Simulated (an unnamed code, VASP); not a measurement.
# Ti2NO2 (Ti2NO2 MXene monolayer) in two plane-wave programs, part 2 of 2

Aim: how closely do two programs agree when they are given the same cell, functional and k mesh? The structure shown is the end of the unnamed-code relaxation below.

VASP 6.6.1 and the unnamed code.

So far: The starting structure; the unnamed code: relaxation, PBE with D3(BJ).

**3. VASP: single point, PBE with D3(BJ)**

Level of this step: PBE with D3(BJ), zero-moment start; plane waves and PAW (O, Ti_sv, N) (VASP).

The same cell, functional, mesh and smearing now go to VASP, with its own data sets.

Lines of VASP's logs that name or quote its potential files are left out.

Contents of INCAR:

```
SYSTEM = Ti2NO2
PREC = Accurate
ENCUT = 520
EDIFF = 1E-06
NELM = 200
ISMEAR = -1
SIGMA = 0.05
LREAL = .FALSE.
ALGO = Normal
GGA = PE
IVDW = 12
NBANDS = 29
ISPIN = 2
MAGMOM = 0 0 0 0 -0
LASPH = .TRUE.
LMAXMIX = 4
LORBIT = 11
LWAVE = .FALSE.
LCHARG = .FALSE.
ISIF = 2
LDIPOL = .TRUE.
IDIPOL = 3
DIPOL = 0.5 0.5 0.5
LVHAR = .TRUE.
GGA_COMPAT = .FALSE.
NELMDL = -8
KPAR = 2
```

Contents of POSCAR:

```
Ti2NO2
1.0
    2.9775191872      0.0000000000      0.0000000000
   -1.4887595936      2.5786072564      0.0000000000
    0.0000000000      0.0000000000     40.4158413354
O Ti N
2 2 1
Direct
    0.3333333333      0.6666666667      0.4452672974
    0.6666666667      0.3333333333      0.5547327026
    0.6666666667      0.3333333333      0.4687845847
    0.3333333333      0.6666666667      0.5312154153
    0.0000000000      0.0000000000      0.5000000000
```

Contents of KPOINTS:

```
Automatic mesh
0
Gamma
12 12 1
0 0 0
```

The projector-augmented-wave data sets are O, Ti_sv and N (PBE family, release 64).

On the command line:

```
mpirun -np 2 vasp_std
```

Numbers of over 12 decimals in the logs are rounded to 6 here.

The log of the run:

```text
[banner, memory and clock lines left out]
running    2 mpi-ranks, on    1 nodes
 distrk:  each k-point on    1 cores,    2 groups
 distr:  one band on    1 cores,    1 groups

 POSCAR found type information on POSCAR O TiN
 POSCAR found :  3 types and       5 ions
 LDA part: xc-table for (Slater+PW92), standard interpolation
 POSCAR, INCAR and KPOINTS ok, starting setup
 FFT: planning ... GRIDC
 FFT: planning ... GRID_SOFT
 FFT: planning ... GRID
 WAVECAR not read
 entering main loop
       N       E                     dE             d eps       ncg     rms          rms(c)
DAV:   1     0.457474996508E+03    0.45747E+03   -0.20017E+04  2732   0.117E+03
DAV:   2     0.205481034451E+02   -0.43693E+03   -0.42389E+03  2851   0.353E+02
DAV:   3    -0.526708352079E+02   -0.73219E+02   -0.72133E+02  3193   0.144E+02
DAV:   4    -0.586706128906E+02   -0.59998E+01   -0.59871E+01  3439   0.401E+01
DAV:   5    -0.590885692259E+02   -0.41796E+00   -0.41790E+00  3108   0.761E+00
DAV:   6    -0.590991334440E+02   -0.10564E-01   -0.10564E-01  3345   0.153E+00
DAV:   7    -0.590995292459E+02   -0.39580E-03   -0.39580E-03  3204   0.218E-01
DAV:   8    -0.590995347744E+02   -0.55285E-05   -0.55284E-05  3449   0.327E-02    0.289E+01
DAV:   9    -0.469878299434E+02    0.12112E+02   -0.78589E+01  2629   0.797E+01    0.116E+01
DAV:  10    -0.464014551903E+02    0.58637E+00   -0.18807E+01  2698   0.368E+01    0.963E+00
DAV:  11    -0.459570611956E+02    0.44439E+00   -0.16857E+00  2623   0.133E+01    0.297E+00
DAV:  12    -0.459911962599E+02   -0.34135E-01   -0.44007E-01  3341   0.429E+00    0.152E+00
DAV:  13    -0.459743374698E+02    0.16859E-01   -0.10887E-01  3199   0.252E+00    0.961E-01
DAV:  14    -0.459723725913E+02    0.19649E-02   -0.52711E-02  2490   0.234E+00    0.542E-01
[...]
DAV:  24    -0.459677543725E+02   -0.45061E-04   -0.15882E-06  1979   0.526E-03    0.204E-03
DAV:  25    -0.459677923612E+02   -0.37989E-04   -0.20242E-06  2036   0.596E-03    0.913E-04
DAV:  26    -0.459678028217E+02   -0.10461E-04   -0.27187E-07  1682   0.233E-03    0.543E-04
DAV:  27    -0.459678120611E+02   -0.92394E-05   -0.29759E-07  1600   0.197E-03    0.632E-04
DAV:  28    -0.459678147342E+02   -0.26732E-05   -0.86104E-08  1448   0.174E-03    0.268E-04
DAV:  29    -0.459678164952E+02   -0.17610E-05   -0.42628E-08  1352   0.882E-04    0.168E-04
DAV:  30    -0.459678175747E+02   -0.10795E-05   -0.20581E-08  1380   0.643E-04    0.126E-04
DAV:  31    -0.459678178548E+02   -0.28016E-06   -0.60522E-09  1267   0.445E-04
   1 F= -.47171097E+02 E0= -.47158589E+02  d E =-.250164E-01  mag=     0.0000
```

Parts of OUTCAR (step 3):

```text
ion  position               nearest neighbor table
   1  0.333  0.667  0.445-   3 1.96   3 1.96   3 1.96
   2  0.667  0.333  0.555-   4 1.96   4 1.96   4 1.96
   3  0.667  0.333  0.469-   1 1.96   1 1.96   1 1.96   5 2.13   5 2.13   5 2.13
   4  0.333  0.667  0.531-   2 1.96   2 1.96   2 1.96   5 2.13   5 2.13   5 2.13
   5  0.000  0.000  0.500-   3 2.13   4 2.13   3 2.13   4 2.13   3 2.13   4 2.13

  LATTYP: Found a hexagonal cell.
 ALAT       =     2.9775191872
 C/A-ratio  =    13.5736627690

 Subroutine GETGRP returns: Found 12 space group operations
 (whereof 12 operations were pure point group operations)

The static configuration has the point symmetry D_3d.

 Found     19 irreducible k-points:

   k-points           NKPTS =     19   k-points in BZ     NKDIM =     19   number of bands    NBANDS=     29

   dimension x,y,z NGX =    24 NGY =   24 NGZ =  320
   dimension x,y,z NGXF=    48 NGYF=   48 NGZF=  640

   ENCUT  =  520.0 eV  38.22 Ry    6.18 a.u.   5.54  5.54 75.15*2*pi/ulx,y,z

   NELECT =      41.0000    total number of electrons

 k-points in reciprocal lattice and weights: Automatic mesh
   0.00000000  0.00000000  0.00000000       0.007
   0.08333333  0.00000000  0.00000000       0.042
   0.16666667  0.00000000  0.00000000       0.042
   0.25000000  0.00000000  0.00000000       0.042
   0.33333333  0.00000000  0.00000000       0.042
   0.41666667  0.00000000  0.00000000       0.042
   0.50000000  0.00000000  0.00000000       0.021
   0.08333333  0.08333333  0.00000000       0.042
   0.16666667  0.08333333  0.00000000       0.083
[...]
0.33333333  0.25000000  0.00000000       0.083
   0.33333333  0.33333333  0.00000000       0.014

 dipolmoment           0.000000      0.000000     -0.000000 electrons x Angstroem

 average (electrostatic) potential at core
       1 -79.6268       2 -79.6268       3 -85.7540       4 -85.7540       5 -72.9244

 E-fermi :  -3.4906

 spin component 1
 k-point     1 :       0.0000    0.0000    0.0000
  band No.  band energies     occupation
    ...
     16      -8.4168      1.00000
     17      -8.4168      1.00000
     18      -6.2838      1.00000
     19      -5.7560      1.00000
     20      -5.7560      1.00000
     21      -3.4633      0.36659
     22      -3.4633      0.36659
     23      -2.7102      0.00000
     24      -2.5208      0.00000
     25      -2.5208      0.00000
    ...

 k-point     2 :       0.0833    0.0000    0.0000
  band No.  band energies     occupation
    ...
     16      -8.3827      1.00000
     17      -8.3496      1.00000
     18      -6.2839      1.00000
     19      -6.0990      1.00000
     20      -5.9990      1.00000
     21      -3.3762      0.09205
     22      -3.2068      0.00342
     23      -2.8614      0.00000
     24      -2.5027      0.00000
     25      -2.2464      0.00000
    ...

 k-point     3 :       0.1667    0.0000    0.0000
  band No.  band energies     occupation
    ...
     17      -8.0025      1.00000
     18      -7.3186      1.00000
     19      -6.4581      1.00000
     20      -6.0002      1.00000
     21      -3.5308      0.69093
     22      -2.8211      0.00000
     23      -2.6261      0.00000
     24      -2.3002      0.00000
     25      -1.9641      0.00000
     26      -1.4756      0.00000
    ...

 k-point     4 :       0.2500    0.0000    0.0000
  band No.  band energies     occupation
    ...
     17      -8.2152      1.00000
     18      -7.5559      1.00000
     19      -6.8256      1.00000
     20      -6.3403      1.00000
     21      -3.6727      0.97447
     22      -2.6000      0.00000
     23      -2.3761      0.00000
     24      -1.8869      0.00000
     25      -1.8075      0.00000
     26      -1.5573      0.00000
    ...

 k-point     5 :       0.3333    0.0000    0.0000
  band No.  band energies     occupation
    ...
     17      -8.1478      1.00000
     18      -7.4571      1.00000
     19      -6.9749      1.00000
     20      -6.7728      1.00000
     21      -3.7964      0.99780
     22      -2.3317      0.00000
     23      -2.3281      0.00000
     24      -1.7578      0.00000
     25      -1.6410      0.00000
     26      -1.5380      0.00000
    ...

 k-point     6 :       0.4167    0.0000    0.0000
  band No.  band energies     occupation
    ...
     17      -8.0959      1.00000
     18      -7.7703      1.00000
     19      -6.9598      1.00000
     20      -6.8386      1.00000
     21      -3.8905      0.99966
     22      -2.4177      0.00000
     23      -2.0190      0.00000
     24      -1.6297      0.00000
     25      -1.6033      0.00000
     26      -1.5649      0.00000
    ...

 Edisp (eV)   -1.20328

  Total       0.24888     0.24888     0.11982     0.00000     0.00000     0.00000
  in kB       1.28502     1.28502     0.61863     0.00000     0.00000     0.00000
  external pressure =        1.06 kB  Pullay stress =        0.00 kB

  energy-cutoff  :      520.00
  volume of cell :      310.31
      direct lattice vectors                 reciprocal lattice vectors
     2.977519187  0.000000000  0.000000000     0.335850061  0.193903123  0.000000000
    -1.488759594  2.578607256  0.000000000     0.000000000  0.387806246  0.000000000
     0.000000000  0.000000000 40.415841335     0.000000000  0.000000000  0.024742773

 POSITION                                       TOTAL-FORCE (eV/Angst)
 -----------------------------------------------------------------------------------
     -0.00000      1.71907     17.99585        -0.000000      0.000000     -0.056226
      1.48876      0.85954     22.41999         0.000000     -0.000000      0.056226
      1.48876      0.85954     18.94632        -0.000000     -0.000000      0.024913
     -0.00000      1.71907     21.46952         0.000000      0.000000     -0.024913
      0.00000      0.00000     20.20792         0.000000      0.000000      0.000000
 -----------------------------------------------------------------------------------
    total drift:                                0.000000      0.000000     -0.000000

  FREE ENERGIE OF THE ION-ELECTRON SYSTEM (eV)
  ---------------------------------------------------
  free  energy   TOTEN  =       -47.1710971994 eV

  energy  without entropy=      -47.1460807708  energy(sigma->0) =      -47.15858899

 vacuum level on the upper side and lower side of the slab         2.311         2.311

 total charge
# of ion       s       p       d       tot
------------------------------------------
    1        1.578   3.458   0.000   5.036
    2        1.578   3.458   0.000   5.036
    3        2.203   6.259   1.875  10.337
    4        2.203   6.259   1.875  10.337
    5        1.251   2.510   0.000   3.761
--------------------------------------------------
tot          8.813  21.945   3.750  34.508

 magnetization (x)
# of ion       s       p       d       tot
------------------------------------------
    1       -0.000  -0.000   0.000  -0.000
    2       -0.000  -0.000   0.000  -0.000
    3        0.000   0.000   0.000   0.000
    4        0.000   0.000   0.000   0.000
    5       -0.000  -0.000   0.000  -0.000
--------------------------------------------------
tot         -0.000  -0.000   0.000   0.000

[... 4 further parts left out ...]
```

This run allows spin, but its moments start at zero, where symmetry between the spins tends to hold them, although Ti can carry a moment. Its electron count is odd, so without a moment it is a metal by construction.

**4. Differences**

Known differences besides the potentials themselves: the unnamed code cuts the interaction across the vacuum, VASP repeats the sheet with a dipole correction (LDIPOL); the cutoff is 420 eV in the unnamed code and 520 eV in VASP. Total energies have different zeros and are not compared.

Forces (eV/Å; atoms numbered as in POSCAR):

```csv
atom,"unnamed code x, y, z","VASP x, y, z"
O1,"0.000, 0.000, 0.001","0.000, 0.000, -0.056"
O2,"0.000, 0.000, -0.001","0.000, 0.000, 0.056"
Ti3,"0.000, 0.000, -0.002","0.000, 0.000, 0.025"
Ti4,"0.000, 0.000, 0.002","0.000, 0.000, -0.025"
N5,"0.000, 0.000, 0.000","0.000, 0.000, 0.000"
```

The forces differ by 23 meV/Å r.m.s., where the r.m.s. force is 0.001 eV/Å in the unnamed code and 0.022 eV/Å in VASP: the atoms lie near their places of rest in the unnamed code, so a percentage would say little (all taken over all components). Where the cell holds vacuum, a pressure given here is an average over it and none of the material.

**5. Outcome**

| Quantity | Value |
| --- | --- |
| r.m.s. force difference (single point, PBE with D3(BJ)) | 23 meV/Å |

What this shows: The r.m.s. force difference is 23 meV/Å (single point, PBE with D3(BJ)), beyond the 12 meV/Å picked in this series as the mark of a large difference. What causes the difference of the single point, PBE with D3(BJ) pair stays open here. How closely two codes agree says nothing of how well the functional describes the real material.

[Lines on the potential files, build, host, timing and source positions are cut from VASP's logs without a mark.]

[Logs are printed without paths, hosts, clocks, repeated set-up lines and the standing remarks that a program may print on its own settings, such as how far it seeks lower states.]

[Hosts, paths, dates, database ids (printed as entryN), source tags and the programs' standing remarks are cut or masked in the printed files.]

[VASP runs that did not converge can be left out without a line of their own.]
